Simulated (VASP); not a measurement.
An input for the unnamed code (written as the equivalent of a VASP run, and not itself run):

Unnamed-code input:
```yaml
crystal:
  lattice:
    - [5.2802022, 0.0000000, 0.0001698]
    - [0.0000000, 5.1895383, 0.0000000]
    - [-0.2004243, 0.0000000, 7.5829649]
  atoms:
    - { symbol: W, position: [0.7464023, 0.2660125, 0.7201509] }
    - { symbol: W, position: [0.2535977, 0.7339875, 0.2798491] }
    - { symbol: W, position: [0.2535977, 0.7660125, 0.7798491] }
    - { symbol: W, position: [0.7464023, 0.2339875, 0.2201509] }
    - { symbol: O, position: [0.4593600, 0.0337340, 0.2167399] }
    - { symbol: O, position: [0.5406400, 0.9662660, 0.7832601] }
    - { symbol: O, position: [0.5406400, 0.5337340, 0.2832601] }
    - { symbol: O, position: [0.4593600, 0.4662660, 0.7167399] }
    - { symbol: O, position: [0.2516293, 0.6843004, 0.0081528] }
    - { symbol: O, position: [0.7483707, 0.3156996, 0.9918472] }
    - { symbol: O, position: [0.7483707, 0.1843004, 0.4918472] }
    - { symbol: O, position: [0.2516293, 0.8156996, 0.5081528] }
    - { symbol: O, position: [0.0330068, 0.0382305, 0.7833781] }
    - { symbol: O, position: [0.9669932, 0.9617695, 0.2166219] }
    - { symbol: O, position: [0.9669932, 0.5382305, 0.7166219] }
    - { symbol: O, position: [0.0330068, 0.4617695, 0.2833781] }
kpoints:
  mp_grid: { grid: [5, 5, 4] }
hamiltonian:
  xc: lda
  pseudopotentials: { kind: paw }
scf:
  occupations: { method: tetrahedron }
  max_iter: 100
output: { forces: true, stress: true, eigenvalues: true }
```

Task: Write the VASP files for the same calculation (LDA).

Result: This is not unique; one that fits is 
### INCAR
```
ALGO = Normal
EDIFF = 1E-7
ENCUT = 520
ISIF = 2
ISMEAR = -5
LASPH = T
LCHARG = T
LEFG = T
LMAXMIX = 6
LORBIT = 11
LREAL = Auto
LWAVE = F
NEDOS = 601
NELM = 100
PREC = Accurate
SYSTEM = WO3
```

KPOINTS:
```
Automatic mesh
0
Gamma
5 5 4
0 0 0
```

**POSCAR**
```
WO3
7.5829650
  0.6963242228   0.0000000000   0.0000223862
  0.0000000000   0.6843679642   0.0000000000
 -0.0264308680   0.0000000000   0.9999999809
W O
4 12
direct
  0.7464023318   0.2660125014   0.7201509392
  0.2535976682   0.7339874986   0.2798490608
  0.2535976682   0.7660125014   0.7798490608
  0.7464023318   0.2339874986   0.2201509392
  0.4593599838   0.0337339996   0.2167399441
  0.5406400162   0.9662660004   0.7832600559
  0.5406400162   0.5337339996   0.2832600559
  0.4593599838   0.4662660004   0.7167399441
  0.2516292856   0.6843004320   0.0081527935
  0.7483707144   0.3156995680   0.9918472065
  0.7483707144   0.1843004320   0.4918472065
  0.2516292856   0.8156995680   0.5081527935
  0.0330068256   0.0382304564   0.7833781149
  0.9669931744   0.9617695436   0.2166218851
  0.9669931744   0.5382304564   0.7166218851
  0.0330068256   0.4617695436   0.2833781149
```

POTCAR, in this order: W_sv O (LDA.64 set). Program: vasp_std.

Limits of the translation: each code has its own PAW files, so the cut-off isn't converted (ENCUT is set for VASP's; basis.ecutwfc is left out, and the unnamed code then takes the one that its files recommend); the unnamed code stops its SCF on the density residual and VASP on the energy change (EDIFF); the unnamed code's lda is the Perdew-Wang form, while the LDA potentials of VASP carry Perdew-Zunger's; the field gradients of LEFG aren't asked of the other code.

The structure comes from a computed database's WO3 entry (P2_1/c); how it stands against other phases isn't given here. It was relaxed first.
